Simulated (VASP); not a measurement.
An input for Quantum ESPRESSO's pw.x (written as the equivalent of a VASP run, and not itself run):

```
&CONTROL
  calculation = 'vc-relax'
  pseudo_dir = './pseudo'
  outdir = './out'
  tprnfor = .true.
  tstress = .true.
  nstep = 60
  forc_conv_thr = 0.00078
/
&SYSTEM
  ibrav = 0
  nat = 4
  ntyp = 3
  ecutwfc = 90
  occupations = 'smearing'
  smearing = 'methfessel-paxton'
  degauss = 0.00735
  input_dft = 'pbesol'
  nspin = 2
  starting_magnetization(1) = 0.4
  starting_magnetization(2) = -0.4
/
&ELECTRONS
  conv_thr = 7.3e-08
  electron_maxstep = 100
/
&IONS
/
&CELL
/
ATOMIC_SPECIES
  Fe1 55.845 Fe.upf
  Fe2 55.845 Fe.upf
  O 15.999 O.upf
CELL_PARAMETERS angstrom
     4.4524031    2.4698917    2.4698917
     2.4698917    4.4524031    2.4698917
     2.4698917    2.4698917    4.4524031
ATOMIC_POSITIONS crystal
  Fe1  0.0000000  0.0000000  0.0000000
  Fe2  0.5000000  0.5000000  0.5000000
  O    0.2500000  0.2500000  0.2500000
  O    0.7500000  0.7500000  0.7500000
K_POINTS automatic
  11 11 11 0 0 0
```

### Question
Translate this input to VASP (INCAR, KPOINTS, POSCAR, choice of POTCAR).

### Answer
Several could match; the one computed here: 
POSCAR:
```
FeO
1.0
  4.4524030721   2.4698917461   2.4698917461
  2.4698917461   4.4524030721   2.4698917461
  2.4698917461   2.4698917461   4.4524030721
Fe O
2 2
Cart
  0.0000000000   0.0000000000   0.0000000000
  4.6960932822   4.6960932822   4.6960932822
  2.3480466411   2.3480466411   2.3480466411
  7.0441399232   7.0441399232   7.0441399232
```

### INCAR
```
! general
SYSTEM  = FeO
PREC    = Accurate
ENCUT   = 520
LREAL   = .FALSE.
LASPH   = .TRUE.

! electronic loop
EDIFF   = 1E-6
NELM    = 100
ALGO    = Normal
LMAXMIX = 4

! smearing
ISMEAR  = 1
SIGMA   = 0.1

! functional
GGA     = PS

! spin
ISPIN   = 2
MAGMOM  = 4.0 -4.0 0.0 0.0

! ions
IBRION  = 2
NSW     = 60
ISIF    = 3
EDIFFG  = -0.02

! output
LWAVE   = .FALSE.
LCHARG  = .FALSE.
LORBIT  = 10
```

### KPOINTS
```
Automatic mesh
0
Gamma
11 11 11
0 0 0
```

POTCAR, in this order: Fe O (PBE.64 set). Program: vasp_std.

The two are equivalent in intent, not identical: the potentials are each code's own (VASP's PAW set, PseudoDojo norm-conserving files in pw.x), so ENCUT and ecutwfc are chosen apart and not converted; conv_thr bounds pw.x's estimated SCF error, while EDIFF bounds the energy change between steps; starting_magnetization is a fraction of the valence charge and MAGMOM a moment in μB, so they match only roughly; forc_conv_thr acts on force components and is met together with etot_conv_thr.

The compound is FeO in the rock salt, AFM-II order structure. It was relaxed first, which changed the volume by -9 %. The start is the result of an earlier pass.
